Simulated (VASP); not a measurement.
OSZICAR of a VASP run on FeO (rock salt, in the cell of the AFM-II order but run ferromagnetic):

File OSZICAR:
```
       N       E                     dE             d eps       ncg     rms          rms(c)
DAV:   1     0.247493150216E+03    0.24749E+03   -0.13699E+04 13136   0.154E+03
DAV:   2    -0.306064189353E-01   -0.24752E+03   -0.22766E+03 13200   0.341E+02
DAV:   3    -0.291204501862E+02   -0.29090E+02   -0.28260E+02 15534   0.139E+02
DAV:   4    -0.298907462885E+02   -0.77030E+00   -0.76668E+00 14298   0.240E+01
DAV:   5    -0.299042817795E+02   -0.13535E-01   -0.13529E-01 15062   0.288E+00    0.246E+01
DAV:   6    -0.248255859368E+02    0.50787E+01   -0.40263E+01 18168   0.101E+02    0.337E+01
DAV:   7    -0.249121848888E+02   -0.86599E-01   -0.42807E+00 16460   0.318E+01    0.172E+01
DAV:   8    -0.247822051888E+02    0.12998E+00   -0.82422E-01 19460   0.120E+01    0.109E+01
DAV:   9    -0.247712891733E+02    0.10916E-01   -0.13159E-01 16274   0.384E+00    0.138E+00
DAV:  10    -0.247896411416E+02   -0.18352E-01   -0.11306E-01 18764   0.185E+00    0.780E-01
DAV:  11    -0.248039124079E+02   -0.14271E-01   -0.24803E-02 17926   0.725E-01    0.890E-01
DAV:  12    -0.247660264626E+02    0.37886E-01   -0.35555E-01 19762   0.230E+00    0.235E-01
DAV:  13    -0.247690985357E+02   -0.30721E-02   -0.38565E-02 18546   0.812E-01    0.208E-01
DAV:  14    -0.247684957978E+02    0.60274E-03   -0.10374E-02 16260   0.497E-01    0.798E-02
DAV:  15    -0.247685976009E+02   -0.10180E-03   -0.39254E-03 18804   0.195E-01    0.559E-02
DAV:  16    -0.247685677312E+02    0.29870E-04   -0.26336E-04 15308   0.107E-01    0.332E-02
DAV:  17    -0.247685369801E+02    0.30751E-04   -0.47397E-04 19532   0.729E-02    0.648E-03
DAV:  18    -0.247685406113E+02   -0.36312E-05   -0.40457E-06 13086   0.196E-02    0.330E-03
DAV:  19    -0.247685408350E+02   -0.22376E-06   -0.29659E-07  7246   0.616E-03
   1 F= -.24768541E+02 E0= -.24768328E+02  d E =-.247685E+02  mag=     8.0039
```

Which electronic solver shows in the log?

It is blocked Davidson (ALGO = Normal, or the opening steps of other solvers). The INCAR had ALGO = Normal.

How was spin treated?

Collinear spin (ISPIN = 2): the summary line carries one mag value, 8.00 μB in the cell.

Can the final energy be trusted as converged?

The calculation finished and met its thresholds. It stopped with EDIFF = 1E-6, NELM = 100, NSW = 60 and EDIFFG = -0.02 after 1 ionic step (PBE GGA + U (Dudarev), plane waves, VASP's PBE PAW potentials (set 64)). The moments were started parallel, and other spin orders were not tried in this run.

The compound is FeO in the rock salt structure, in the four-atom cell that could hold the AFM-II order. The state reached here is ferromagnetic and gapless, not the antiferromagnetic ground state. It was relaxed first. The start is the result of an earlier pass. A gapless solution with U can be a metastable orbital state.
